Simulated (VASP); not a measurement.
All values below come from vdW-DF-cx, VASP's PBE PAW potentials (set 64) (plane waves; VASP).

Input for VASP

### INCAR
```
# general
SYSTEM   = ZrSe2
PREC     = Accurate
ENCUT    = 520
LREAL    = .False.
LASPH    = .True.

# electronic loop
EDIFF    = 1E-7
NELM     = 100
ALGO     = Normal
LMAXMIX  = 4

# smearing
ISMEAR   = -5

# functional
GGA      = CX
LUSE_VDW = .True.
AGGAC    = 0.0

# ions
ISIF     = 2

# output
LWAVE    = .False.
LCHARG   = .True.
LORBIT   = 11
NEDOS    = 601

# other
LEFG     = .True.
```

**KPOINTS**
```
Regular mesh
0
gamma
 8 8 4
0 0 0
```

File POSCAR:
```
ZrSe2
1
    1.8761814176    -3.2496417640     0.0000000000
    1.8761814176     3.2496417640    -0.0000000000
    0.0000000000    -0.0000000000     6.0759775748
Zr Se
1 2
Direct
  0.0000000000   0.0000000000   0.0000000000
  0.3333330000   0.6666670000   0.2617032364
  0.6666670000   0.3333330000   0.7382967636
```

POTCAR, in this order: Zr_sv Se (PBE.64 set). Program: vasp_std.

Output of the run:

OUTCAR:
```
 ion  position               nearest neighbor table
   1  0.000  0.000  0.000-   2 2.69   3 2.69   3 2.69   2 2.69   3 2.69   2 2.69
   2  0.333  0.667  0.262-   1 2.69   1 2.69   1 2.69
   3  0.667  0.333  0.738-   1 2.69   1 2.69   1 2.69
  LATTYP: Found a hexagonal cell.
 ALAT       =     3.7523630296
 C/A-ratio  =     1.6192403365
 Subroutine PRICEL returns:
 Original cell was already a primitive cell.
 Subroutine GETGRP returns: Found 12 space group operations
The static configuration has the point symmetry D_3d.
The dynamic configuration has the point symmetry D_3d.
 Subroutine INISYM returns: Found 12 space group operations
 Subroutine IBZKPT returns following result:
 Found     35 irreducible k-points:

 Following reciprocal coordinates:
            Coordinates               Weight
  0.000000  0.000000  0.000000      1.000000
  0.125000 -0.000000  0.000000      6.000000
  0.250000 -0.000000  0.000000      6.000000
  0.375000  0.000000  0.000000      6.000000
  0.500000 -0.000000  0.000000      3.000000
  0.125000  0.125000  0.000000      6.000000
  0.250000  0.125000  0.000000     12.000000
  0.375000  0.125000  0.000000     12.000000
  0.250000  0.250000  0.000000      6.000000
  0.375000  0.250000  0.000000      6.000000
  0.000000  0.000000  0.250000      2.000000
  0.125000 -0.000000  0.250000      6.000000
 -0.000000  0.125000  0.250000      6.000000
  0.250000 -0.000000  0.250000      6.000000
 -0.000000  0.250000  0.250000      6.000000
  0.375000  0.000000  0.250000      6.000000
  0.000000  0.375000  0.250000      6.000000
  0.500000 -0.000000  0.250000      6.000000
  0.125000  0.125000  0.250000     12.000000
  0.250000  0.125000  0.250000     12.000000
 -0.125000  0.375000  0.250000     12.000000
  0.375000  0.125000  0.250000     12.000000
...
```

### OSZICAR
```
       N       E                     dE             d eps       ncg     rms          rms(c)
DAV:   1     0.179823236928E+03    0.17982E+03   -0.11870E+04  1120   0.138E+03
DAV:   2    -0.584838868545E+01   -0.18567E+03   -0.18429E+03  1496   0.306E+02
DAV:   3    -0.156266732124E+02   -0.97783E+01   -0.97663E+01  1992   0.651E+01
DAV:   4    -0.158208562891E+02   -0.19418E+00   -0.19413E+00  1504   0.803E+00
DAV:   5    -0.158239430207E+02   -0.30867E-02   -0.30866E-02  1728   0.835E-01    0.139E+01
DAV:   6    -0.143212431250E+02    0.15027E+01   -0.75361E+00  1352   0.143E+01    0.573E+00
DAV:   7    -0.142555991692E+02    0.65644E-01   -0.50469E-01  1376   0.423E+00    0.267E+00
DAV:   8    -0.142539744179E+02    0.16248E-02   -0.97985E-02  1584   0.195E+00    0.530E-01
DAV:   9    -0.142550846128E+02   -0.11102E-02   -0.10153E-02  1432   0.798E-01    0.214E-01
DAV:  10    -0.142553533706E+02   -0.26876E-03   -0.88591E-04  1720   0.258E-01    0.838E-02
DAV:  11    -0.142553324809E+02    0.20890E-04   -0.36557E-05  1400   0.467E-02    0.233E-02
DAV:  12    -0.142553442230E+02   -0.11742E-04   -0.26680E-05  1408   0.374E-02    0.707E-03
DAV:  13    -0.142553448448E+02   -0.62173E-06   -0.72330E-07  1584   0.558E-03    0.295E-03
DAV:  14    -0.142553451560E+02   -0.31128E-06   -0.67183E-07  1424   0.531E-03    0.499E-04
DAV:  15    -0.142553451481E+02    0.79290E-08   -0.49202E-08  1008   0.139E-03
   1 F= -.14255345E+02 E0= -.14255345E+02  d E =0.000000E+00
```

**OUTCAR**
```
------------------------ aborting loop because EDIFF is reached ----------------------------------------
  FORCE on cell =-STRESS in cart. coord.  units (eV):
  Direction    XX          YY          ZZ          XY          YZ          ZX
  --------------------------------------------------------------------------------------
  Total       -0.1287669     -0.1287669      0.0749946      0.0000000      0.0000000      0.0000000
  in kB       -2.7845713     -2.7845717      1.6217499      0.0000000      0.0000000      0.0000000
  external PRESSURE =      -1.3157977 kB  Pullay stress =       0.0000000 kB
  volume of cell :       74.09
      direct lattice vectors                 reciprocal lattice vectors
     1.876181418 -3.249641764  0.000000000     0.266498749 -0.153863114  0.000000000
     1.876181418  3.249641764  0.000000000     0.266498749  0.153863114  0.000000000
     0.000000000  0.000000000  6.075977575     0.000000000  0.000000000  0.164582569
  FREE ENERGIE OF THE ION-ELECTRON SYSTEM (eV)
  ---------------------------------------------------
  free  energy   TOTEN  =       -14.2553451481 eV

  energy  without entropy=      -14.2553451481  energy(sigma->0) =      -14.25534515

 total charge

# of ion       s       p       d       tot
------------------------------------------
    1        2.169   6.006   1.481   9.656
    2        1.465   2.390   0.030   3.885
    3        1.465   2.390   0.030   3.885
--------------------------------------------------
tot          5.099  10.787   1.540  17.427

 Electric field gradients after diagonalization (V/A^2)
 (convention: |V_zz| > |V_xx| > |V_yy|)
----------------------------------------------------------------------
 ion       V_xx      V_yy      V_zz     asymmetry (V_yy - V_xx)/ V_zz
----------------------------------------------------------------------
   1      15.462    15.460   -30.922       0.000
   2      -4.055    -4.055     8.110       0.000
   3      -4.055    -4.055     8.110       0.000
```
(Selected blocks of OUTCAR.)

The compound is ZrSe2 in the 1T layered structure. It was relaxed first.
